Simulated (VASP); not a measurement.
Data:

```
CELL_PARAMETERS angstrom
      0.00000     3.21663     3.21663
      3.09292     0.00000     3.21663
      3.09292     3.21663     0.00000
ATOMIC_POSITIONS crystal
  In 0.00000 0.00000 0.00000
  As 0.25000 0.25000 0.25000
```

Calculation: PBE GGA, VASP's PBE PAW potentials (set 64) (plane waves; VASP 6.6.1). Numerical set-up: 480 eV cut-off, 10×10×10 Γ-centred mesh, first-order Methfessel-Paxton smearing of 0.10 eV, potentials In_d As.

Q: Give the stress tensor in GPa (positive for a compressed cell).

A: 
```
-2.31   0.00   0.00
 0.00  -3.52   0.00
 0.00   0.00  -3.52
```
The pressure is its mean diagonal, -3.12 GPa.

The compound is InAs in the zinc blende structure. This cell was strained or had an atom moved on purpose.
